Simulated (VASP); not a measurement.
All values below come from HSE06 screened hybrid, VASP's PBE PAW potentials (set 64) (plane waves; VASP).

Input for VASP

### INCAR
```
AEXX = 0.25
ALGO = Normal
EDIFF = 1E-5
ENCUT = 400
GGA = PE
HFSCREEN = 0.2
ISIF = 0
ISMEAR = 0
ISYM = 3
LASPH = .TRUE.
LCHARG = .FALSE.
LHFCALC = .TRUE.
LREAL = .FALSE.
LWAVE = .FALSE.
NELM = 50
NELMIN = 4
PREC = Normal
PRECFOCK = Fast
SIGMA = 0.01
SYSTEM = H2 molecule
```

File POSCAR:
```
H2 molecule
1.0
 11.0000000000   0.0000000000   0.0000000000
  0.0000000000  11.5000000000   0.0000000000
  0.0000000000   0.0000000000  12.0000000000
H
2
Cartesian
  5.5000000000   5.7500000000   5.6246806488
  5.5000000000   5.7500000000   6.3753193512
```

### KPOINTS
```
Automatic
0
Gamma
1 1 1
0 0 0
```

POTCAR, in this order: H (PBE.64 set). Program: vasp_gam. Read from the step before: WAVECAR.

Output

### OSZICAR
```
       N       E                     dE             d eps       ncg     rms          rms(c)
DAV:   1    -0.782816529931E+01   -0.78282E+01   -0.27937E-02    10   0.126E+00    0.807E-02
DAV:   2    -0.782831680256E+01   -0.15150E-03   -0.16292E-04    15   0.107E-01    0.564E-02
DAV:   3    -0.782828184433E+01    0.34958E-04   -0.15818E-05    15   0.222E-02    0.350E-02
DAV:   4    -0.782826976103E+01    0.12083E-04   -0.10367E-05    10   0.173E-02    0.217E-02
DAV:   5    -0.782826720103E+01    0.25600E-05   -0.37068E-06    10   0.108E-02
   1 F= -.78282672E+01 E0= -.78282672E+01  d E =-.281760E-25
```

OUTCAR:
```
------------------------ aborting loop because EDIFF is reached ----------------------------------------
  volume of cell :     1518.00
      direct lattice vectors                 reciprocal lattice vectors
    11.000000000  0.000000000  0.000000000     0.090909091  0.000000000  0.000000000
     0.000000000 11.500000000  0.000000000     0.000000000  0.086956522  0.000000000
     0.000000000  0.000000000 12.000000000     0.000000000  0.000000000  0.083333333
 POSITION                                       TOTAL-FORCE (eV/Angst)
 -----------------------------------------------------------------------------------
      5.50000      5.75000      5.62468         0.000000      0.000000      0.249894
      5.50000      5.75000      6.37532         0.000000      0.000000     -0.249894
 -----------------------------------------------------------------------------------
    total drift:                                0.000000     -0.000000      0.000000
  FREE ENERGIE OF THE ION-ELECTRON SYSTEM (eV)
  ---------------------------------------------------
  free  energy   TOTEN  =        -7.8282672010 eV

  energy  without entropy=       -7.8282672010  energy(sigma->0) =       -7.82826720

  exchange ACFDT corr.  =         0.00000000  see jH, gK, PRB 81, 115126
```
(Selected blocks of OUTCAR.)

The cell is a molecule in a box. The H–H distance comes from a PBE relaxation; the box is chosen only to leave vacuum around the molecule.
